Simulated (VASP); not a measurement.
# Sc2PN (P4/mmm) in VASP: single point with PBE

Aim: the single point of Sc2PN with PBE.

Program: VASP 6.6.1. These are calculated values, not measurements. Logs are shortened: lines on timing, memory, paths and dates and some standing lists are left out, and cuts for length are marked.

### Step 1. The cell of the first run

Symmetry: P4/mmm, No. 123, tetragonal system. The conventional cell has a = 3.495 Å, b = 3.495 Å, c = 4.988 Å, α = 90.00°, β = 90.00°, γ = 90.00°. N (site symmetry 4/mmm) has 6 Sc at 2.47 to 2.49 Å within 3.3 Å. Sc (site symmetry 4/mmm) has 4 P at 2.47 Å and 2 N at 2.49 Å within 3.3 Å. Sc (site symmetry 4/mmm) has 4 N at 2.47 Å and 2 P at 2.49 Å within 3.3 Å. Within 3.3 Å of P (site symmetry 4/mmm) lie 6 Sc at 2.47 to 2.49 Å.

### Step 2. Single point, PBE

Contents of INCAR:

```
SYSTEM = Sc2PN
PREC = Accurate ; ENCUT = 600
EDIFF = 1E-6 ; ISMEAR = -1
SIGMA = 0.02 ; LREAL = .FALSE.
LASPH = .TRUE. ; NELM = 120
ALGO = Normal ; ISIF = 2
LWAVE = .FALSE. ; LCHARG = .FALSE.
GGA = PE ; NBANDS = 24
GGA_COMPAT = .FALSE.
```

Contents of KPOINTS:

```
Automatic mesh
0
G
  4 4 4
  0 0 0
```

Contents of POSCAR:

```
Sc2PN
1.0
    3.4951560789      0.0000000000      0.0000000000
    0.0000000000      3.4951560789      0.0000000000
    0.0000000000      0.0000000000      4.9884601582
N Sc P
1 2 1
Direct
    0.0000000000      0.0000000000      0.0000000000
    0.0000000000      0.0000000000      0.5000000000
    0.5000000000      0.5000000000      0.0000000000
    0.5000000000      0.5000000000      0.5000000000
```

Potentials or basis: VASP PAW PBE potentials, release 64 (N, Sc_sv, P).

The run is started by

```bash
$ cat potpaw_PBE.64/N/POTCAR potpaw_PBE.64/Sc_sv/POTCAR potpaw_PBE.64/P/POTCAR > POTCAR
$ mpirun -np 1 vasp_std > vasp.out
```

OUTCAR:

```text
SYSTEM = Sc2PN
   PREC = Accurate
   ENCUT = 600
   EDIFF = 1E-6
   ISMEAR = -1
   LREAL = .FALSE.
   LASPH = .TRUE.
   NELM = 120
   ISIF = 2
   GGA = PE

 ion  position               nearest neighbor table
   1  0.000  0.000  0.000-   3 2.47   3 2.47   3 2.47   3 2.47   2 2.49   2 2.49
   2  0.000  0.000  0.500-   4 2.47   4 2.47   4 2.47   4 2.47   1 2.49   1 2.49
   3  0.500  0.500  0.000-   1 2.47   1 2.47   1 2.47   1 2.47   4 2.49   4 2.49
   4  0.500  0.500  0.500-   2 2.47   2 2.47   2 2.47   2 2.47   3 2.49   3 2.49

  LATTYP: Found a simple tetragonal cell.
 ALAT       =     3.4951560789
 C/A-ratio  =     1.4272496122

  Lattice vectors:

 A1 = (   3.4951560789,   0.0000000000,   0.0000000000)
 A2 = (   0.0000000000,   3.4951560789,   0.0000000000)
 A3 = (   0.0000000000,   0.0000000000,   4.9884601582)

Analysis of symmetry for initial positions (statically):
=====================================================================
 Subroutine PRICEL returns:
 Original cell was already a primitive cell.

 Routine SETGRP: Setting up the symmetry group for a
 simple tetragonal supercell.

 Subroutine GETGRP returns: Found 16 space group operations
 (whereof 16 operations were pure point group operations)
 out of a pool of 16 trial point group operations.

The static configuration has the point symmetry D_4h.

Analysis of symmetry for dynamics (positions and initial velocities):
=====================================================================
 Subroutine PRICEL returns:
 Original cell was already a primitive cell.

 Routine SETGRP: Setting up the symmetry group for a
 simple tetragonal supercell.

 Subroutine GETGRP returns: Found 16 space group operations
 (whereof 16 operations were pure point group operations)
 out of a pool of 16 trial point group operations.

The dynamic configuration has the point symmetry D_4h.

 Subroutine INISYM returns: Found 16 space group operations
 (whereof 16 operations are pure point group operations),
 and found     1 'primitive' translations

----------------------------------------------------------------------------------------

                                     Primitive cell

  volume of cell :      60.9396

  direct lattice vectors                    reciprocal lattice vectors
[... 81 lines left out ...]
   LASPH  =      T    aspherical Exc in radial PAW
   ENCUT  =  600.0 eV  44.10 Ry    6.64 a.u.   6.98  6.98  9.96*2*pi/ulx,y,z
   NELM   =    120;   NELMIN=  2; NELMDL= -5     # of ELM steps
   EDIFF  = 0.1E-05   stopping-criterion for ELM
   LREAL  =      F    real-space projection
   EDIFFG = 0.1E-04   stopping-criterion for IOM
   NSW    =      0    number of steps for IOM
   IBRION =     -1    ionic relax: 0-MD 1-quasi-New 2-CG
   NFREE  =      0    steps in history (QN), initial steepest desc. (CG)
   ISIF   =      2    stress and relaxation
   ISYM   =      2    0-nonsym 1-usesym 2-fastsym
   POTIM  = 0.5000    time-step for ionic-motion
   TEBEG  =    0.0;   TEEND  =   0.0 temperature during run
   PSTRESS=    0.0 pullay stress
   NELECT =      32.0000    total number of electrons
   NUPDOWN=      -1.0000    fix difference up-down
   EMIN   =  10.00;   EMAX   =-10.00  energy-range for DOS
   EFERMI =   0.00;   METHOD = LEGACY
   ISMEAR =    -1;   SIGMA  =   0.02  broadening in eV -4-tet -1-fermi 0-gaus
   EFERMI_NEDOS =   21; number of points for ismear=-14 and -15
   IALGO  =     38    algorithm
   IMIX   =      4    mixing-type and parameters
     AMIX     =   0.40;   BMIX     =  1.00
     AMIX_MAG =   1.60;   BMIX_MAG =  1.00
  volume/ion in A,a.u.               =      15.23       102.81
  Fermi-wavevector in a.u.,A,eV,Ry     =   1.320763  2.495880 23.734210  1.744415
  Thomas-Fermi vector in A             =   2.450566
   LORBIT       =      0    0 simple, 1 ext, 2 COOP (PROOUT), +10 PAW based schemes
   GGA     = PE    functional components
   LHFCALC =     F    Hartree Fock is set to
   AEXX    =    0.0000 exact exchange contribution
   IVDW    =     0    specifies the selected vdW correction
   LEPSILON=     F    determine dielectric tensor
   LRPA    =     F    only Hartree local field effects (RPA)
 non-spin polarized calculation
  energy-cutoff  :      600.00
  volume of cell :       60.94
 maximum number of plane-waves:      2072
 NGX is ok and might be reduce to    28
   NGX = 13   NGY = 13   NGZ = 19

 number of electron      32.0000005 magnetization

 Free energy of the ion-electron system (eV)
  ---------------------------------------------------
  ext. energy  EPLUGINS =         0.00000000
  ---------------------------------------------------
  free energy    TOTEN  =       -31.46648807 eV

  energy without entropy =      -31.46508222  energy(sigma->0) =      -31.46578515

 E-fermi :   5.4176     XC(G=0): -11.0063

 val. band max:        5.1431543262   @ k =   0.0000   0.0000   0.5000
 cond. band min:       5.4395235067   @ k =   0.0000   0.0000   0.2500
 fundamental gap:      0.2963691805
 Fermi energy:         5.4175512927

 k-point     1 :       0.0000    0.0000    0.0000
  band No.  band energies     occupation
      1     -43.6720      2.00000
      2     -43.1953      2.00000
      3     -22.4260      2.00000
      4     -22.1967      2.00000
      5     -22.1967      2.00000
      6     -21.8606      2.00000
[... 475 lines left out ...]
     23       9.5409      0.00000
     24       9.6140      0.00000

------------------------ aborting loop because EDIFF is reached ----------------------------------------

  FORCE on cell =-STRESS in cart. coord.  units (eV):
  Direction    XX          YY          ZZ          XY          YZ          ZX
  --------------------------------------------------------------------------------------
  -------------------------------------------------------------------------------------
  Total        0.1677785      0.1677785      0.2122461      0.0000000     -0.0000000      0.0000000
  in kB        4.4111038      4.4111038      5.5802107      0.0000000     -0.0000000      0.0000000
  external PRESSURE =       4.8008061 kB  Pullay stress =       0.0000000 kB

 VOLUME and BASIS-vectors are now :
 -----------------------------------------------------------------------------
  energy-cutoff  :      600.00
  volume of cell :       60.94
      direct lattice vectors                 reciprocal lattice vectors
     3.495156079  0.000000000  0.000000000     0.286110256  0.000000000  0.000000000
     0.000000000  3.495156079  0.000000000     0.000000000  0.286110256  0.000000000
     0.000000000  0.000000000  4.988460158     0.000000000  0.000000000  0.200462661

 POSITION                                       TOTAL-FORCE (eV/Angst)
 -----------------------------------------------------------------------------------
      0.00000      0.00000      0.00000         0.000000      0.000000      0.000000
      0.00000      0.00000      2.49423         0.000000      0.000000      0.000000
      1.74758      1.74758      0.00000         0.000000      0.000000      0.000000
      1.74758      1.74758      2.49423         0.000000      0.000000      0.000000
 -----------------------------------------------------------------------------------
    total drift:                               -0.000000      0.000000     -0.000000

  FREE ENERGIE OF THE ION-ELECTRON SYSTEM (eV)
  ---------------------------------------------------
  free  energy   TOTEN  =       -31.4664880736 eV

  energy  without entropy=      -31.4650822245  energy(sigma->0) =      -31.46578515
```

OSZICAR:

```text
N       E                     dE             d eps       ncg     rms          rms(c)
DAV:   1     0.441074048337E+03    0.44107E+03   -0.15919E+04   864   0.158E+03
DAV:   2     0.768938166130E+01   -0.43338E+03   -0.42184E+03   904   0.524E+02
DAV:   3    -0.364526231532E+02   -0.44142E+02   -0.41826E+02  1488   0.166E+02
DAV:   4    -0.380627025389E+02   -0.16101E+01   -0.16038E+01  1376   0.282E+01
DAV:   5    -0.380803066977E+02   -0.17604E-01   -0.17598E-01  1320   0.392E+00    0.168E+01
DAV:   6    -0.323519728553E+02    0.57283E+01   -0.32011E+01  1344   0.438E+01    0.902E+00
DAV:   7    -0.315732192306E+02    0.77875E+00   -0.40486E+00  1408   0.138E+01    0.496E+00
DAV:   8    -0.314775250296E+02    0.95694E-01   -0.68250E-01  1288   0.741E+00    0.179E+00
DAV:   9    -0.314672725465E+02    0.10252E-01   -0.59801E-02  1296   0.230E+00    0.649E-01
DAV:  10    -0.314663525292E+02    0.92002E-03   -0.69998E-03  1400   0.947E-01    0.239E-01
DAV:  11    -0.314664299367E+02   -0.77407E-04   -0.68690E-04  1264   0.217E-01    0.118E-01
DAV:  12    -0.314664989446E+02   -0.69008E-04   -0.27777E-04  1240   0.188E-01    0.375E-02
DAV:  13    -0.314664947545E+02    0.41901E-05   -0.97102E-05  1344   0.110E-01    0.291E-02
DAV:  14    -0.314664883522E+02    0.64022E-05   -0.12309E-05  1344   0.364E-02    0.783E-03
DAV:  15    -0.314664880736E+02    0.27864E-06   -0.86323E-07   800   0.854E-03
   1 F= -.31466488E+02 E0= -.31465785E+02  d E =-.140585E-02
```

Run time: 22 s. Hardware: 1 thread of Intel Xeon (Emerald Rapids), shared host; peak memory 0.2 GiB.

Results:

```yaml
Free_energy: -31.4665 eV
Pressure: 0.5 GPa
Band_gap_on_the_k_mesh: zero (bands 16 and 17 overlap by 1.12 eV)
```

Stress tensor (GPa, compression positive):
```
0.44 0.00 0.00
0.00 0.44 0.00
0.00 0.00 0.56
```

Caveat: the k points lie up to 0.45 Å⁻¹ apart, too coarse for converged energies and pressures of a metal.

The gap in the log of VASP goes by the Fermi energy; the results here count the filled bands.